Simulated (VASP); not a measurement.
Calculation: PBE GGA, VASP's PBE PAW potentials (set 64) (plane waves; VASP 6.6.1).

VASP input:

### KPOINTS
```
Automatic mesh
0
Gamma
6 6 6
0 0 0
```

### POSCAR
```
MgS
1.0
  0.0000000000   2.5850047983   2.5850047983
  2.5850047983   0.0000000000   2.5850047983
  2.5850047983   2.5850047983   0.0000000000
Mg S
1 1
Cartesian
  0.0000000000   0.0000000000   0.0000000000
  2.5850047983   2.5850047983   2.5850047983
```

INCAR:
```
SYSTEM  =  MgS
PREC  =  Accurate; ENCUT  =  520; LREAL  =  .FALSE.
LASPH  =  .TRUE.
EDIFF  =  1E-6; NELM  =  100; ALGO  =  Normal
ISMEAR  =  0; SIGMA  =  0.05
GGA  =  PE
LWAVE  =  .TRUE.; LCHARG  =  .FALSE.
```

POTCAR, in this order: Mg S (PBE.64 set). Program: vasp_std.

Output of the run:

OSZICAR:
```
       N       E                     dE             d eps       ncg     rms          rms(c)
DAV:   1     0.232728602072E+02    0.23273E+02   -0.37887E+03   256   0.823E+02
DAV:   2    -0.783721901911E+01   -0.31110E+02   -0.28335E+02   336   0.109E+02
DAV:   3    -0.888670902322E+01   -0.10495E+01   -0.10495E+01   320   0.266E+01
DAV:   4    -0.889151624880E+01   -0.48072E-02   -0.48072E-02   400   0.199E+00
DAV:   5    -0.889152313899E+01   -0.68902E-05   -0.68902E-05   344   0.618E-02    0.449E+00
DAV:   6    -0.853293586181E+01    0.35859E+00   -0.91041E-01   272   0.478E+00    0.356E+00
DAV:   7    -0.849198897016E+01    0.40947E-01   -0.23810E-01   328   0.263E+00    0.231E+00
DAV:   8    -0.849221455698E+01   -0.22559E-03   -0.12308E-02   312   0.941E-01    0.809E-01
DAV:   9    -0.849207659195E+01    0.13797E-03   -0.41408E-04   288   0.168E-01    0.259E-01
DAV:  10    -0.849211518078E+01   -0.38589E-04   -0.13473E-04   336   0.777E-02    0.169E-02
DAV:  11    -0.849211235342E+01    0.28274E-05   -0.20455E-05   296   0.235E-02    0.107E-02
DAV:  12    -0.849211232384E+01    0.29581E-07   -0.37398E-07   192   0.547E-03
   1 F= -.84921123E+01 E0= -.84921123E+01  d E =-.278334E-13
```

File OUTCAR:
```
------------------------ aborting loop because EDIFF is reached ----------------------------------------
  FORCE on cell =-STRESS in cart. coord.  units (eV):
  Direction    XX          YY          ZZ          XY          YZ          ZX
  --------------------------------------------------------------------------------------
  Total        0.5302140      0.5302140      0.5302140     -0.0000000     -0.0000000     -0.0000000
  in kB       24.5893865     24.5893865     24.5893865     -0.0000000     -0.0000000     -0.0000000
  external PRESSURE =      24.5893865 kB  Pullay stress =       0.0000000 kB
  volume of cell :       34.55
      direct lattice vectors                 reciprocal lattice vectors
     0.000000000  2.585004798  2.585004798    -0.193423239  0.193423239  0.193423239
     2.585004798  0.000000000  2.585004798     0.193423239 -0.193423239  0.193423239
     2.585004798  2.585004798  0.000000000     0.193423239  0.193423239 -0.193423239
 POSITION                                       TOTAL-FORCE (eV/Angst)
 -----------------------------------------------------------------------------------
      0.00000      0.00000      0.00000        -0.000000      0.000000     -0.000000
      2.58500      2.58500      2.58500         0.000000     -0.000000      0.000000
 -----------------------------------------------------------------------------------
    total drift:                                0.000000      0.000000      0.000000
  FREE ENERGIE OF THE ION-ELECTRON SYSTEM (eV)
  ---------------------------------------------------
  free  energy   TOTEN  =        -8.4921123238 eV

  energy  without entropy=       -8.4921123238  energy(sigma->0) =       -8.49211232
```
(Selected blocks of OUTCAR.)

The compound is MgS in the rock salt structure. The cell was held fixed in this run and is smaller than PBE's equilibrium cell, as the positive pressure shows.
